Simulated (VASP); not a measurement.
Level of theory: optB86b-vdW, VASP's PBE PAW potentials (set 64) (plane waves; VASP).

VASP ran on this input.

POSCAR:
```
EuO
4.9340670
  0.0000000000   0.5000000314   0.5000000314
  0.5000000314   0.0000000000   0.5000000314
  0.5000000314   0.5000000314   0.0000000000
Eu O
1 1
Cart
  0.0000000000   0.0000000000   0.0000000000
  0.5000000314   0.5000000314   0.5000000314
```

**INCAR**
```
LUSE_VDW = .True.
GGA = MK
EDIFF = 1E-7
PREC = Accurate
LWAVE = .False.
ISMEAR = -5   # tetrahedra, Bloechl
ISIF = 2
PARAM1 = 0.1234
AGGAC = 0.0
ALGO = Normal   # blocked Davidson
ENCUT = 520
SYSTEM = EuO
LORBIT = 11   # lm-projected
LCHARG = .True.
NEDOS = 601   # DOS grid
LMAXMIX = 6
NELM = 100
LASPH = .True.
LREAL = .False.
PARAM2 = 1.0
```

File KPOINTS:
```
kpoints
0
Gamma
  10 10 10
```

POTCAR, in this order: Eu_2 O (PBE.64 set). Program: vasp_std.

Output of the run:

**OSZICAR**
```
       N       E                     dE             d eps       ncg     rms          rms(c)
DAV:   1     0.952460232415E+02    0.95246E+02   -0.62176E+03  1098   0.121E+03
DAV:   2    -0.216753089104E+01   -0.97414E+02   -0.91604E+02  1550   0.328E+02
DAV:   3    -0.113494528379E+02   -0.91819E+01   -0.90360E+01  1628   0.964E+01
DAV:   4    -0.115210862793E+02   -0.17163E+00   -0.17110E+00  1631   0.110E+01
DAV:   5    -0.115229768438E+02   -0.18906E-02   -0.18901E-02  1511   0.917E-01    0.174E+01
DAV:   6    -0.966661881990E+01    0.18564E+01   -0.12873E+01  1648   0.303E+01    0.175E+01
DAV:   7    -0.957678905288E+01    0.89830E-01   -0.51005E-01  1586   0.690E+00    0.105E+01
DAV:   8    -0.958212871500E+01   -0.53397E-02   -0.86192E-02  1605   0.387E+00    0.461E-01
DAV:   9    -0.958195412485E+01    0.17459E-03   -0.23657E-03  1308   0.464E-01    0.146E-01
DAV:  10    -0.958226904831E+01   -0.31492E-03   -0.64664E-04  1505   0.296E-01    0.769E-02
DAV:  11    -0.958227300415E+01   -0.39558E-05   -0.27090E-05  1611   0.643E-02    0.218E-02
DAV:  12    -0.958227642188E+01   -0.34177E-05   -0.53676E-06  1169   0.217E-02    0.122E-03
DAV:  13    -0.958227650090E+01   -0.79014E-07   -0.12541E-07  1429   0.364E-03
   1 F= -.95822765E+01 E0= -.95822765E+01  d E =0.000000E+00
```

### OUTCAR
```
------------------------ aborting loop because EDIFF is reached ----------------------------------------
  FORCE on cell =-STRESS in cart. coord.  units (eV):
  Direction    XX          YY          ZZ          XY          YZ          ZX
  --------------------------------------------------------------------------------------
  Total       -0.0013592     -0.0013592     -0.0013592      0.0000000     -0.0000000      0.0000000
  in kB       -0.0725183     -0.0725183     -0.0725183      0.0000000     -0.0000000      0.0000000
  external PRESSURE =      -0.0725183 kB  Pullay stress =       0.0000000 kB
  volume of cell :       30.03
      direct lattice vectors                 reciprocal lattice vectors
     0.000000000  2.467033655  2.467033655    -0.202672549  0.202672549  0.202672549
     2.467033655  0.000000000  2.467033655     0.202672549 -0.202672549  0.202672549
     2.467033655  2.467033655  0.000000000     0.202672549  0.202672549 -0.202672549
  FREE ENERGIE OF THE ION-ELECTRON SYSTEM (eV)
  ---------------------------------------------------
  free  energy   TOTEN  =        -9.5822765009 eV

  energy  without entropy=       -9.5822765009  energy(sigma->0) =       -9.58227650

 total charge

# of ion       s       p       d       tot
------------------------------------------
    1        0.346   6.954   1.004   8.304
    2        1.552   3.453   0.000   5.006
--------------------------------------------------
tot          1.898  10.408   1.004  13.310
```
(Selected blocks of OUTCAR.)

The 4f electrons are frozen in the core of the lanthanide potential, so 4f levels, which can set the real gap, and their magnetism are missing.

The compound is EuO in the rock salt structure. It was relaxed first, which changed the volume by -12 %.
